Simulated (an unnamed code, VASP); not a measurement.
# Cross-check of Te2Mo (1T MoTe2 monolayer) between VASP and the unnamed code

Aim: how closely do two programs agree when they are given the same cell, functional and k mesh? The cell is taken from a series of runs on this material, whose earlier steps may have relaxed, scaled, displaced or heated it; both programs get it as it stands.

Calculated with the unnamed code; plane waves, with VASP 6.6.1 beside it; PBE, spin-orbit coupling.

## 1. Starting point

The cell holds 3 atoms: 1 Mo and 2 Te. Its edges and angles: a = 3.504 Å, b = 3.504 Å, c = 16.370 Å, α = 90.0°, β = 90.0°, γ = 120.0°. Own sheet built from covalent radii; atoms and in-plane cell relaxed without spin-orbit coupling. Vacuum lies along c.

Structure file:

```cif
data_structure
_symmetry_space_group_name_H-M 'P 1'
_symmetry_Int_Tables_number 1
_cell_length_a 3.5039
_cell_length_b 3.5039
_cell_length_c 16.3700
_cell_angle_alpha 90.000
_cell_angle_beta 90.000
_cell_angle_gamma 120.000
_cell_volume 174.06
loop_
_atom_site_label
_atom_site_type_symbol
_atom_site_fract_x
_atom_site_fract_y
_atom_site_fract_z
_atom_site_occupancy
Mo1 Mo 0.00000 0.00000 0.50000 1
Te2 Te 0.33333 0.66667 0.61384 1
Te3 Te 0.66667 0.33333 0.38616 1
```

## 2. The unnamed code: single point, PBE, spin-orbit coupling, pair 1

The unnamed code runs on its fully relativistic PAW (standard-fr) files.

With cell and atoms fixed, the geometry can't cause a difference; cores, projectors, grids and the points listed under the comparison can.

The input, input.yaml:

```yaml
crystal:
  lattice:
    - [3.5039219175, 0.0, 0.0]
    - [-1.7519609587, 3.0344853935, 0.0]
    - [0.0, 0.0, 16.37]
  atoms:
    - { symbol: Mo, position: [0.0, 0.0, 0.5] }
    - { symbol: Te, position: [0.3333333333, 0.6666666667, 0.6138436512] }
    - { symbol: Te, position: [0.6666666667, 0.3333333333, 0.3861563488] }
kpoints:
  mp_grid: { grid: [7, 7, 1] }
scf:
  occupations: { method: fermi_dirac, width: 0.05 }
  n_extra_bands: 12
  max_iter: 120
hamiltonian:
  xc: pbe
magnetization:
  noncollinear: true
  spin_orbit: true
checkpoint:
  read: ck
output:
  topological_invariants: true
```

Command:

```bash
$ dft run input.yaml --threads 4 --pin off --max-ram 10240MiB --backend cpu --events-out ev --progress --plain --runs-dir out
```

Numbers of over 12 decimals in the logs are rounded to 6 here.

The log of the run:

```text
scf.n_extra_bands = 12 over 46 filled bands (N_el = 46.0): the run solves 58 bands
Engine: dft, aarch64-unknown-linux-gnu
Pseudopotentials: kind: paw_fr
Pseudopotential: Mo, paw_fr, valence charge 14, recommended cutoff 420 eV (normal), Mo.paw#standard-fr
Pseudopotential: Te, paw_fr, valence charge 16, recommended cutoff 420 eV (normal), Te.paw#standard-fr
Functional definition: PBE
  parameter kappa = 0.804
  parameter beta = 0.066725
  exchange = pbe_x(kappa = kappa, mu = beta*pi^2/3)
  correlation = pbe_c(beta = beta)
non-collinear run that drives no moment, with spin-orbit: no starting moment large enough to seed its density (crystal.atoms[].spin), no starting occupations that ask for one, no magnetisation constraint and no magnetic field, so the semilocal B_xc is pinned to zero
Crystal: 3 atoms, lattice volume = 174.056 Å³
Basis set: ecut = 420 eV, 3373 PW (Γ)
Bands: 58, of which v1, the nominal top of the filled ones, is band 46 counted from 1 (45 counted from 0)
Symmetry: 12 space group operations + 12 with time reversal
Magnetic group: BNS 164.86 (UNI 1316), of the structure as read, at distance tolerance 5.6e-5 Å
k-points: 8 of 49
Projection manifold: j_resolved (fully-relativistic pseudo-atomic orbitals)
Non-local potential: Mo, projectors of the file, l = 0: 3, l = 1: 4, l = 2: 4, l = 3: 2
Non-local potential: Te, projectors of the file, l = 0: 2, l = 1: 4, l = 2: 4, l = 3: 4
PAW form: soft (Blöchl's): semilocal exchange-correlation on the pseudo side does not see the compensation charge
PAW one-centre angular grid: Mo, 590 points (default); XC on 64 Gauss nodes
PAW one-centre angular grid: Te, 590 points (default); XC on 64 Gauss nodes
Initial density: read from a saved state, or passed on in memory by an earlier SCF of this step, an earlier step, the calling program or the single point that the run made first
Stability of the state it starts from, as read at its close in the noncollinear treatment: not read negative (Ritz values of 1 − χ₀K, real part plus size of imaginary part, from 0.96 to 1.1, by its mixing steps under the symmetry group of the SCF that read it)
Initial wavefunctions: pseudopotential atomic-orbital guess
Functional: x = pbe(κ = 0.804, μ = 0.219515), c = pbe(β = 0.066725)
iter 1 solved again at ethr=2.18e-6 eV; its pass at ethr=3.10e-3 eV (dr2=1.00e-3 eV) is discarded
SCF iter   1: F=—  HF=-18922.804997 eV  |F-HF|=—  |Δ(HF+E_count)|=         —  Δρ=4.32e-6  dr2=2.54e-8  dr2_m=0.00e0 (ungated)  ethr=2.18e-6  |M|=0.00e0 ∫|m|=0.00e0 μB  |m|>n=0.0e0 m-floor=0.0e0 τ_xc=0.0e0  β_m=1.00  ⟨swp⟩=3.4  Hψ=1899  notcnv=0
eigensolver tolerance schedule: the retry pair's looser diagonalisation over-reported the residual by 39391.57 of it (diagonalisation noise at an unbounded share of the residual, at the tolerance the schedule requests for it); recorded, not acted on — ethr = c·dr2/N_el stays at c = 1.0e-1
preconditioner: auto → LDOS  [insulator: Δε(μ)=0.217 eV  Ē_g=7.601 eV  σ=0.050 eV  W_gap=0.79  n_scr=28 (ndim 8)  ℏωp=11.9 eV  f_vac=0.547  D(μ)=1.21/eV (n_scr^D=4)  ε∞_Penn≈3.5  β→1.0]
spin=Noncollinear: LDOS preconditioning applied to the charge; magnetization (m_x, m_y, m_z) channels mix plain (no charge-response kernel on spin).
SCF iter   2: F=—  HF=-18922.805024 eV  |F-HF|=—  |Δ(HF+E_count)|=   2.73e-5  Δρ=3.19e-6  dr2=4.05e-8  dr2_m=0.00e0 (ungated)  ethr=5.53e-11  |M|=0.00e0 ∫|m|=0.00e0 μB  |m|>n=0.0e0 m-floor=0.0e0 τ_xc=0.0e0  β_m=1.00  ⟨swp⟩=10.1  Hψ=1008  notcnv=0
SCF iter   3: F=-18922.805024 eV  HF=-18922.805024 eV  |F-HF|=4.15e-9  |Δ(HF+E_count)|=   2.75e-9  Δρ=1.26e-6  dr2=5.31e-9  dr2_m=0.00e0 (ungated)  ethr=5.53e-11  |M|=0.00e0 ∫|m|=0.00e0 μB  |m|>n=0.0e0 m-floor=0.0e0 τ_xc=0.0e0  ⟨swp⟩=1.0  Hψ=641  notcnv=0
Converged-ψ floor refinement (derivative, response, wavefunction or occupation consumer): ⟨swp⟩=7.0  Hψ=1912  notcnv=0
SCF 1 converged in 3 iterations: F = -18922.805024 eV  dr2 = 5.31e-9
  greatest PAW one-centre occupation: 0.998 electrons in one spin orbital (limit 2), on the Mo atom at site 0 (counted from 0), in its partial waves of l = 0
NSCF: frozen V_eff on 16 k-points
SCF converged after 3 iterations
Magnetization: |M| = 0.0000 μB,  M = (+0.0000, +0.0000, +0.0000) μB
Absolute magnetization: 0.0000 μB (∫|m|)
  site 0: m = (+0.0000, +0.0000, +0.0000) μB, |m| = 0.0000 μB  (R = 1.13 Å)
  site 1: m = (+0.0000, +0.0000, +0.0000) μB, |m| = 0.0000 μB  (R = 1.13 Å)
  site 2: m = (+0.0000, +0.0000, +0.0000) μB, |m| = 0.0000 μB  (R = 1.13 Å)
Free energy (F): -18922.805024 eV
Harris-Foulkes:  -18922.805024 eV  (|F-HF|=4.15e-9)
Internal energy: -18922.793435 eV  (E = F + TS)
E sigma→0 (E₀):  -18922.799229 eV
Entropy (-TS):   -0.011589 eV (-3.863 meV/atom)
Fermi energy:    3.259959 eV
--- Per-component energies (eV) ---
  E_band       = -1019.232102
  E_kinetic    = 803.099650
  E_local      = -24075.418872  (includes V_loc(G=0)·N_el)
  E_nonlocal   = -475.694083
  E_hartree    = 12035.676491
  E_xc         = -432.039336
  E_vxc        = -437.129336  (∫ρ·V_xc dr)
  E_paw        = -12533.884939  (= ΣΔE_a)
  E_vpaw       = -905.448348  (= ΣTr[D̂ρ^β])
  E_aug_tail   = -0.000325  (compensation charges beyond the density's cutoff)
  E_ewald      = 5755.467980
  E_smearing   = -0.011589  (= −TS)
  E_closure    = 0.000000  (closes the sum)
  Σ components = -18922.805024   (vs F -18922.805024, Δ=0.00e0)
--- Band table (eV; the first three rows and the last of 8) ---
  k-point 0: bands = [... 42 lower, 2.4658, 2.4658, 2.4731, 2.4731, 4.2216, 4.2216, 5.0244, 5.0244, ... 8 higher]
  k-point 1: bands = [... 42 lower, 2.0917, 2.0917, 2.2039, 2.2039, 3.8106, 3.8106, 4.6658, 4.6658, ... 8 higher]
  k-point 2: bands = [... 42 lower, 1.6755, 1.6755, 2.2030, 2.2030, 3.6168, 3.6168, 4.2703, 4.2703, ... 8 higher]
  k-point 7: bands = [... 42 lower, 0.2852, 0.2852, 3.1677, 3.1677, 3.3851, 3.3851, 4.0942, 4.0942, ... 8 higher]
--- Topological invariants of the lowest 46 bands, as many as the electrons (of this functional, at the state reached) ---
  two sampled axes: the sheet's index is ν = 0
  bands 46 and 47 are separated throughout the plane, as estimated from the states at the SCF's k-points
  smallest direct gap kept (no minimum is searched for): 0.1330 eV, known to 5.3e-4 eV, at k = (0.2411, 0.5179, 0.0000) in reciprocal vectors
  plane       ν
  k3 = 0      0
```

The job ended after 23 s (4 threads of Arm Neoverse V2, shared host; peak memory 1.2 GiB).

Reading the cycles: dr2 is the Hartree energy of the density residual (eV), the measure of convergence; HF is the Harris–Foulkes estimate of the energy, which meets the free energy F at convergence.

## 3. VASP: single point, PBE, spin-orbit coupling, pair 1

The same cell, functional, mesh and smearing now go to VASP, with its own data sets.

Lines of VASP's logs that name or quote its potential files are left out.

The input, INCAR:

```
SYSTEM = Te2Mo
PREC = Accurate
ENCUT = 400
EDIFF = 1E-06
NELM = 200
ISMEAR = -1
SIGMA = 0.05
LREAL = .FALSE.
ALGO = Normal
GGA = PE
LNONCOLLINEAR = .TRUE.
MAGMOM = 0 0 0 0 0 0 0 0 0
NBANDS = 38
GGA_COMPAT = .FALSE.
LASPH = .TRUE.
LSORBIT = .TRUE.
LMAXMIX = 4
LORBIT = 11
LWAVE = .FALSE.
LCHARG = .FALSE.
ISIF = 2
EFERMI = MIDGAP
KPAR = 2
```

The input, POSCAR:

```
Te2Mo
1.0
    3.5039219175      0.0000000000      0.0000000000
   -1.7519609587      3.0344853935      0.0000000000
    0.0000000000      0.0000000000     16.3700000000
Mo Te
1 2
Direct
    0.0000000000      0.0000000000      0.5000000000
    0.3333333333      0.6666666667      0.6138436512
    0.6666666667      0.3333333333      0.3861563488
```

The input, KPOINTS:

```
Automatic mesh
0
Gamma
7 7 1
0 0 0
```

Potentials, in the order of the species: Mo_sv and Te (PBE family, release 64).

Command:

```bash
$ mpirun -np 2 vasp_ncl
```

The log of the run:

```text
[banner, memory and clock lines left out]
running    2 mpi-ranks, on    1 nodes
 distrk:  each k-point on    1 cores,    2 groups
 distr:  one band on    1 cores,    1 groups

 POSCAR found type information on POSCAR MoTe
 POSCAR found :  2 types and       3 ions
 LDA part: xc-table for (Slater+PW92), standard interpolation
 POSCAR, INCAR and KPOINTS ok, starting setup
 FFT: planning ... GRIDC
 FFT: planning ... GRID_SOFT
 FFT: planning ... GRID
 WAVECAR not read
 entering main loop
       N       E                     dE             d eps       ncg     rms          rms(c)
DAV:   1     0.163281373428E+03    0.16328E+03   -0.11239E+04   744   0.894E+02
DAV:   2    -0.650619550763E+01   -0.16979E+03   -0.16374E+03   778   0.229E+02
DAV:   3    -0.181029106885E+02   -0.11597E+02   -0.11376E+02   778   0.535E+01
DAV:   4    -0.184684112933E+02   -0.36550E+00   -0.36402E+00   808   0.935E+00
DAV:   5    -0.184755380866E+02   -0.71268E-02   -0.71254E-02   778   0.146E+00    0.151E+01
DAV:   6    -0.181204671298E+02    0.35507E+00   -0.34363E+00   660   0.122E+01    0.663E+00
DAV:   7    -0.180865213157E+02    0.33946E-01   -0.32859E+00   650   0.105E+01    0.492E+00
DAV:   8    -0.178125539867E+02    0.27397E+00   -0.77294E-01   632   0.559E+00    0.200E+00
DAV:   9    -0.178111436845E+02    0.14103E-02   -0.58869E-02   696   0.129E+00    0.623E-01
DAV:  10    -0.178097514540E+02    0.13922E-02   -0.24021E-03   794   0.300E-01    0.354E-01
DAV:  11    -0.178090322330E+02    0.71922E-03   -0.52918E-04   788   0.172E-01    0.183E-01
DAV:  12    -0.178085323779E+02    0.49986E-03   -0.14899E-03   694   0.243E-01    0.635E-02
DAV:  13    -0.178084376291E+02    0.94749E-04   -0.21003E-04   674   0.108E-01    0.249E-02
DAV:  14    -0.178083772806E+02    0.60349E-04   -0.54037E-05   742   0.318E-02    0.136E-02
DAV:  15    -0.178083460172E+02    0.31263E-04   -0.91386E-05   572   0.328E-02    0.201E-02
DAV:  16    -0.178083675490E+02   -0.21532E-04   -0.43493E-06   678   0.803E-03    0.144E-02
DAV:  17    -0.178084224983E+02   -0.54949E-04   -0.84831E-06   634   0.122E-02    0.103E-02
DAV:  18    -0.178084405634E+02   -0.18065E-04   -0.88590E-07   568   0.583E-03    0.321E-03
DAV:  19    -0.178084970362E+02   -0.56473E-04   -0.25674E-06   604   0.816E-03    0.571E-03
DAV:  20    -0.178085163271E+02   -0.19291E-04   -0.51818E-07   560   0.311E-03    0.314E-03
DAV:  21    -0.178085243260E+02   -0.79989E-05   -0.50785E-07   500   0.352E-03    0.149E-03
DAV:  22    -0.178085260371E+02   -0.17111E-05   -0.62356E-08   496   0.101E-03    0.943E-04
DAV:  23    -0.178085264017E+02   -0.36463E-06   -0.16203E-08   418   0.525E-04
   1 F= -.17808526E+02 E0= -.17802654E+02  d E =-.117439E-01  mag=    -0.0000     0.0000    -0.0000
```

[end of part 1 of 2]

[Lines on the potential files, build, host, timing and source positions are cut from VASP's logs without a mark.]

[Logs are printed without paths, hosts, clocks, repeated set-up lines and the standing remarks that a program may print on its own settings, such as how far it seeks lower states.]

[Hosts, paths, dates, database ids (printed as entryN), source tags and the programs' standing remarks are cut or masked in the printed files.]

[VASP runs that did not converge can be left out without a line of their own.]
